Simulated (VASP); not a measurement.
```yaml
crystal:
  lattice:
    - [0.00000, 2.88174, 2.88174]
    - [2.88174, 0.00000, 2.88174]
    - [11.55589, 11.55589, -0.02895]
  atoms:
    - { symbol: In, position: [0.00248, 0.00248, 0.99814] }
    - { symbol: As, position: [0.23373, 0.23373, 0.07470] }
    - { symbol: As, position: [0.24507, 0.24507, 0.31620] }
    - { symbol: As, position: [0.25457, 0.25457, 0.55907] }
    - { symbol: As, position: [0.26456, 0.26456, 0.80158] }
    - { symbol: Ga, position: [0.99000, 0.99000, 0.25750] }
    - { symbol: Ga, position: [0.99992, 0.99992, 0.50006] }
    - { symbol: Ga, position: [0.00967, 0.00967, 0.74275] }
```

These are PBEsol GGA, VASP's PBE PAW potentials (set 64) (plane waves; VASP) values and carry that method's errors. Settings: 400 eV cut-off, 10×10×3 Γ-centred mesh, tetrahedra with Blöchl corrections, potentials In_d As Ga_d.

Unless said otherwise, spin-orbit coupling is left out, though it shifts the bands of the heavy elements here.

### Question
Tabulate the total density of states (states/eV per cell) against energy (eV; zero at the valence-band maximum or, without a gap, the Fermi level).

### Answer

```
E (eV) | DOS (states/eV)
    -9.97 |  0.00
    -9.76 |  0.00
    -9.65 |  0.00
    -9.44 |  0.00
    -9.34 |  0.00
    -9.13 |  0.00
    -8.92 |  0.00
    -8.81 |  0.00
    -8.60 |  0.00
    -8.39 |  0.00
    -8.29 |  0.00
    -8.08 |  0.00
    -7.97 |  0.00
    -7.76 |  0.00
    -7.56 |  0.00
    -7.45 |  0.00
    -7.24 |  0.00
    -7.03 |  0.00
    -6.93 |  0.00
    -6.72 | ######################## 5.72
    -6.61 | ############################## 7.26
    -6.40 | ########################### 6.43
    -6.19 | ############### 3.62
    -6.09 | ########## 2.33
    -5.88 | ####### 1.69
    -5.67 | ############### 3.67
    -5.57 | ############ 3.01
    -5.36 | ######## 1.85
    -5.25 | ####### 1.70
    -5.04 | ###### 1.47
    -4.83 | ##### 1.27
    -4.73 | #### 1.08
    -4.52 | ### 0.84
    -4.41 | ### 0.80
    -4.20 | ### 0.77
    -3.99 | #### 0.94
    -3.89 | ######### 2.21
    -3.68 | ########################## 6.27
    -3.47 | ################# 4.19
    -3.36 | ################# 4.00
    -3.15 | #################### 4.94
    -3.05 | ##################### 5.00
    -2.84 | ########################### 6.64
    -2.63 | ########################## 6.23
    -2.53 | ######################### 6.04
    -2.32 | ######################### 6.00
    -2.11 | ####################### 5.68
    -2.00 | ########################## 6.20
    -1.79 | ######################### 6.07
    -1.69 | ######################### 6.08
    -1.48 | #################### 4.74
    -1.27 | ################### 4.68
    -1.16 | ################# 4.19
    -0.95 | ########### 2.73
    -0.85 | ######### 2.23
    -0.64 | ####### 1.59
    -0.43 | #### 0.93
    -0.33 | ### 0.74
    -0.12 | ## 0.53
     0.09 |  0.00
     0.20 |  0.00
     0.41 |  0.02
     0.51 |  0.03
     0.72 |  0.10
     0.93 | ## 0.38
     1.04 | ### 0.61
     1.25 | ###### 1.53
     1.46 | ############ 2.99
     1.56 | ############## 3.38
     1.77 | ##################### 4.99
     1.88 | ######################## 5.70
     2.08 | ########################## 6.34
     2.29 | ######################### 5.94
     2.40 | ###################### 5.36
     2.61 | ################## 4.26
     2.82 | ############### 3.61
     2.92 | ############# 3.14
     3.13 | ################## 4.45
     3.24 | ################ 3.93
     3.45 | ############### 3.60
```
Within 2 eV below the Fermi level the largest weight inside VASP's projection spheres is As p, then Ga p.

The structure was generated: Ga3InAs4 was put into an ordered model structure (R3m), which need not be its known phase. It was relaxed first.
